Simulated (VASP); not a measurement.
Runs of VASP 6.6.1 on Na2B. Symmetry: Cmmm, No. 65, orthorhombic system. Conventional cell: a = 5.426 Å, b = 5.607 Å, c = 3.671 Å, α = 90.00°, β = 90.00°, γ = 90.00°. Around Na (site symmetry 2/m) lie 2 B at 1.95 Å. B (site symmetry mmm) is surrounded by 4 Na at 1.95 Å. The cell was built by a generator and needn't be a form met in nature.

| task | level | potentials or basis | cell | cutoff (eV) | smearing | gap on the mesh (eV) | pressure (GPa) | relaxed volume (Å³/atom) |
| --- | --- | --- | --- | --- | --- | --- | --- | --- |
| single point | PBE | VASP PAW PBE potentials, release 64 (Na_pv, B) | as given | 520 | fermi-dirac 0.05 eV | none | 32.6 | - |
| density of states | r2SCAN+rVV10 | VASP PAW PBE potentials, release 64 (Na_pv, B_s) | as given | 400 | tetrahedron | none | 32.4 | - |
| relaxation of cell and atoms | LDA | VASP PAW LDA potentials, release 64 (Na_pv, B) | relaxed | 600 | methfessel-paxton 0.1 eV | none | 0.0 | 21.17 |
| relaxation of cell and atoms | PBE | VASP PAW PBE potentials, release 64 (Na_pv, B) | relaxed | 600 | methfessel-paxton 0.1 eV | none | 0.0 | (a) |

Alike in all rows: no spin polarisation; k mesh 7 × 7 × 7.

Estimate the missing entries.

(a) 23.22.

Caveats: the pressure on the cell as given is tens of GPa (some runs); the PAW data sets were made with another functional, which shifts forces and pressure a little (some runs); tetrahedron occupations give inexact forces and stress in metals (some runs); the volume moved by over 15 % at a fixed basis, so the end points are rough (some runs).

A gap of «none» marks a metal or a gap under the smearing width.

Cost: 4 timed runs behind this (inputs of 3 atoms) took 29 s to 6.2 min of wall time each, on one MPI rank of AMD EPYC 9R45 (Zen 5). Among them: PBE single point, 29 s; LDA cell relaxation, 3.3 min; PBE cell relaxation, 6.2 min. Launch command: `mpirun -np 1 vasp_std > vasp.out`. This isn't a like-for-like benchmark. The hosts were shared with other jobs.
